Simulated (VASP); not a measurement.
Level of theory: LDA (Ceperley-Alder, Perdew-Zunger), VASP's LDA PAW potentials (set 64) (plane waves; VASP).

Input for VASP

**KPOINTS**
```
kpoints
0
G
  1 1 1
0.5 0.5 0.5
```

**POSCAR**
```
HgSe
1.0
  0.0000000000   3.1675400000   3.1675400000
  3.1675400000   0.0000000000   3.1675400000
  3.1675400000   3.1675400000   0.0000000000
Hg Se
1 1
Cartesian
  0.0000000000   0.0000000000   0.0000000000
  4.7513100000   4.7513100000   4.7513100000
```

INCAR:
```
ALGO = Normal
EDIFF = 1E-04
EDIFFG = -0.01
ENCUT = 180
IBRION = 2
ISIF = 3
ISMEAR = 1
LASPH = T
LCHARG = F
LMAXMIX = 6
LREAL = F
LWAVE = F
NELM = 100
NSW = 50
PREC = Accurate
SIGMA = 0.272
SYSTEM = HgSe
```

POTCAR, in this order: Hg Se (LDA.64 set). Program: vasp_std.

The resulting files:

### OUTCAR
```
 ion  position               nearest neighbor table
   1  0.000  0.000  0.000-   2 2.74   2 2.74   2 2.74   2 2.74
   2  0.750  0.750  0.750-   1 2.74   1 2.74   1 2.74   1 2.74
  LATTYP: Found a face centered cubic cell.
 ALAT       =     6.3350800000
 Subroutine PRICEL returns:
 Original cell was already a primitive cell.
 Subroutine GETGRP returns: Found 24 space group operations
The static configuration has the point symmetry T_d .
The dynamic configuration has the point symmetry T_d .
 Subroutine INISYM returns: Found 24 space group operations
 Subroutine IBZKPT returns following result:
 Found      1 irreducible k-points:

 Following reciprocal coordinates:
            Coordinates               Weight
  0.500000  0.500000  0.500000      4.000000
   k-points           NKPTS =      1   k-points in BZ     NKDIM =      1   number of bands    NBANDS=     13
   number of dos      NEDOS =    301   number of ions     NIONS =      2
   total plane-waves  NPLWV =   8000
   dimension x,y,z NGX =    20 NGY =   20 NGZ =   20
   dimension x,y,z NGXF=    40 NGYF=   40 NGZF=   40
   ions per type =               1   1
   PREC   = accura    normal or accurate (medium, high low for compatibility)
   ISTART =      0    job   : 0-new  1-cont  2-samecut
   ICHARG =      2    charge: 1-file 2-atom 10-const
   ISPIN  =      1    spin polarized calculation?
   LNONCOLLINEAR =      F non collinear calculations
   LSORBIT =      F    spin-orbit coupling
   INIWAV =      1    electr: 0-lowe 1-rand  2-diag
   ENCUT  =  180.0 eV  13.23 Ry    3.64 a.u.   4.90  4.90  4.90*2*pi/ulx,y,z
   NELM   =    100;   NELMIN=  2; NELMDL= -5     # of ELM steps
   EDIFF  = 0.1E-03   stopping-criterion for ELM
   LREAL  =      F    real-space projection
   NLSPLINE    = F    spline interpolate recip. space projectors
   LMAXMIX     =    6 max onsite mixed and CHGCAR
   VOSKOWN=      0    Vosko Wilk Nusair interpolation
   EDIFFG = -.1E-01   stopping-criterion for IOM
   NSW    =     50    number of steps for IOM
   NBLOCK =      1;   KBLOCK =     50    inner block; outer block
...
```

**OSZICAR**
```
       N       E                     dE             d eps       ncg     rms          rms(c)
DAV:   1     0.556924414722E+02    0.55692E+02   -0.45139E+03    26   0.480E+02
DAV:   2    -0.239567191528E+01   -0.58088E+02   -0.54222E+02    31   0.153E+02
DAV:   3    -0.418489003990E+01   -0.17892E+01   -0.17825E+01    26   0.295E+01
DAV:   4    -0.419207156334E+01   -0.71815E-02   -0.71812E-02    31   0.200E+00
DAV:   5    -0.419210761923E+01   -0.36056E-04   -0.36056E-04    31   0.136E-01    0.660E+00
DAV:   6    -0.348209359656E+01    0.71001E+00   -0.15968E+00    31   0.156E+01    0.329E+00
DAV:   7    -0.346482700157E+01    0.17267E-01   -0.26821E-01    26   0.367E+00    0.163E+00
DAV:   8    -0.346173627271E+01    0.30907E-02   -0.17596E-02    26   0.131E+00    0.231E-01
DAV:   9    -0.346124618616E+01    0.49009E-03   -0.21171E-03    36   0.501E-01    0.782E-02
DAV:  10    -0.346129267114E+01   -0.46485E-04   -0.13473E-04    26   0.736E-02
   1 F= -.34612927E+01 E0= -.34718062E+01  d E =-.346129E+01
       N       E                     dE             d eps       ncg     rms          rms(c)
DAV:   1    -0.155122667219E+03   -0.15166E+03   -0.24147E+03    26   0.494E+02    0.255E+02
DAV:   2    -0.124913434958E+01    0.15387E+03   -0.37422E+02    31   0.212E+02    0.866E+01
DAV:   3     0.673215115261E+01    0.79813E+01   -0.52495E+01    31   0.513E+01    0.376E+01
DAV:   4     0.122975505696E+02    0.55654E+01   -0.85973E+00    26   0.301E+01    0.153E+01
DAV:   5     0.123879836843E+02    0.90433E-01   -0.68772E-01    31   0.859E+00    0.895E+00
DAV:   6     0.124398677218E+02    0.51884E-01   -0.18960E-01    31   0.434E+00    0.218E+00
DAV:   7     0.124372246196E+02   -0.26431E-02   -0.18014E-02    31   0.213E+00    0.595E-01
DAV:   8     0.124373160427E+02    0.91423E-04   -0.13680E-03    26   0.397E-01    0.325E-01
DAV:   9     0.124374306681E+02    0.11463E-03   -0.31120E-04    31   0.269E-01    0.709E-02
DAV:  10     0.124374313392E+02    0.67110E-06   -0.18632E-05    13   0.438E-02
   2 F= 0.12437431E+02 E0= 0.12426918E+02  d E =0.158987E+02
       N       E                     dE             d eps       ncg     rms          rms(c)
DAV:   1    -0.693152151445E+02   -0.81753E+02   -0.15120E+03    31   0.420E+02    0.135E+02
DAV:   2    -0.213554974757E+02    0.47960E+02   -0.12157E+02    26   0.107E+02    0.673E+01
DAV:   3    -0.110276912897E+02    0.10328E+02   -0.82910E+00    26   0.310E+01    0.622E+01
DAV:   4    -0.464583983812E+01    0.63819E+01   -0.11980E+01    31   0.343E+01    0.195E+01
DAV:   5    -0.453826716714E+01    0.10757E+00   -0.34715E-01    26   0.467E+00    0.981E+00
DAV:   6    -0.448429043748E+01    0.53977E-01   -0.20517E-02    36   0.183E+00    0.157E+00
DAV:   7    -0.448408297612E+01    0.20746E-03   -0.60764E-03    26   0.749E-01    0.783E-01
DAV:   8    -0.448423293581E+01   -0.14996E-03   -0.51232E-04    26   0.239E-01    0.497E-02
DAV:   9    -0.448422106703E+01    0.11869E-04   -0.13764E-04    23   0.108E-01
   3 F= -.44842211E+01 E0= -.44947346E+01  d E =-.102293E+01
       N       E                     dE             d eps       ncg     rms          rms(c)
DAV:   1    -0.449157669974E+01   -0.73438E-02   -0.10075E-01    31   0.348E+00    0.393E-01
DAV:   2    -0.448700876788E+01    0.45679E-02   -0.93091E-03    26   0.118E+00    0.211E-01
DAV:   3    -0.448647839731E+01    0.53037E-03   -0.13643E-03    31   0.355E-01    0.169E-01
DAV:   4    -0.448643705574E+01    0.41342E-04   -0.11088E-04    18   0.819E-02
   4 F= -.44864371E+01 E0= -.44969506E+01  d E =-.102514E+01
       N       E                     dE             d eps       ncg     rms          rms(c)
DAV:   1    -0.449821342550E+01   -0.11735E-01   -0.22207E-01    31   0.516E+00    0.594E-01
DAV:   2    -0.448801520382E+01    0.10198E-01   -0.20914E-02    26   0.178E+00    0.307E-01
DAV:   3    -0.448684458969E+01    0.11706E-02   -0.29763E-03    31   0.523E-01    0.250E-01
DAV:   4    -0.448674945916E+01    0.95131E-04   -0.26013E-04    26   0.121E-01
   5 F= -.44867495E+01 E0= -.44972630E+01  d E =-.102546E+01
       N       E                     dE             d eps       ncg     rms          rms(c)
DAV:   1    -0.448967661912E+01   -0.28320E-02   -0.52135E-02    31   0.254E+00    0.295E-01
DAV:   2    -0.448736424186E+01    0.23124E-02   -0.47212E-03    26   0.845E-01    0.141E-01
DAV:   3    -0.448708790603E+01    0.27634E-03   -0.70661E-04    31   0.259E-01    0.116E-01
DAV:   4    -0.448706060957E+01    0.27296E-04   -0.53416E-05    13   0.583E-02
   6 F= -.44870606E+01 E0= -.44975741E+01  d E =-.102577E+01
```

**OUTCAR**
```
------------------------ aborting loop because EDIFF is reached ----------------------------------------
  FORCE on cell =-STRESS in cart. coord.  units (eV):
  Direction    XX          YY          ZZ          XY          YZ          ZX
  --------------------------------------------------------------------------------------
  Total        0.0123351      0.0123351      0.0123351      0.0000000     -0.0000000     -0.0000000
  in kB        0.3773792      0.3773792      0.3773792      0.0000000     -0.0000000     -0.0000000
  external PRESSURE =       0.3773792 kB  Pullay stress =       0.0000000 kB
  volume of cell :       52.37
      direct lattice vectors                 reciprocal lattice vectors
    -0.000000000  2.969491853  2.969491853    -0.168378977  0.168378977  0.168378977
     2.969491853  0.000000000  2.969491853     0.168378977 -0.168378977  0.168378977
     2.969491853  2.969491853  0.000000000     0.168378977  0.168378977 -0.168378977
  FREE ENERGIE OF THE ION-ELECTRON SYSTEM (eV)
  ---------------------------------------------------
  free  energy   TOTEN  =        -4.4870606096 eV

  energy  without entropy=       -4.5186012147  energy(sigma->0) =       -4.49757414

 reached required accuracy - stopping structural energy minimisation
```
(Selected blocks of OUTCAR.)

CONTCAR:
```
HgSe
   1.00000000000000
    -0.0000000000000000    2.9694918532806538    2.9694918532806538
     2.9694918532806538    0.0000000000000000    2.9694918532806538
     2.9694918532806538    2.9694918532806538    0.0000000000000000
  Hg              Se
     1     1
Direct
     0.0000000000000000    0.0000000000000000    0.0000000000000000
     0.7500000000000000    0.7500000000000000    0.7500000000000000
```

At this cut-off the stress carries a Pulay error, which pulls relaxed volumes low. Energy and stress use the plane-wave basis of the starting cell.

The structure comes from a computed database's HgSe entry; how it stands against other phases isn't given here. This run relaxes it. Symmetry was kept, so distortions that lower it aren't found. The k-mesh is coarse (spacing up to 1.83 per Å, 2π included), so the numbers may not be converged in it. The run is one of a series of settings (EDIFF = 1E-04, EDIFFG = -0.01, ENCUT = 180, GGA removed, IBRION = 2, ISIF = 3, ISMEAR = 1, NSW = 50, SIGMA = 0.272, KPOINTS 1×1×1 Γ-centred mesh shifted by (0.5, 0.5, 0.5), POTCAR Hg Se (LDA.64 set) against the base run), some of them coarse on purpose.
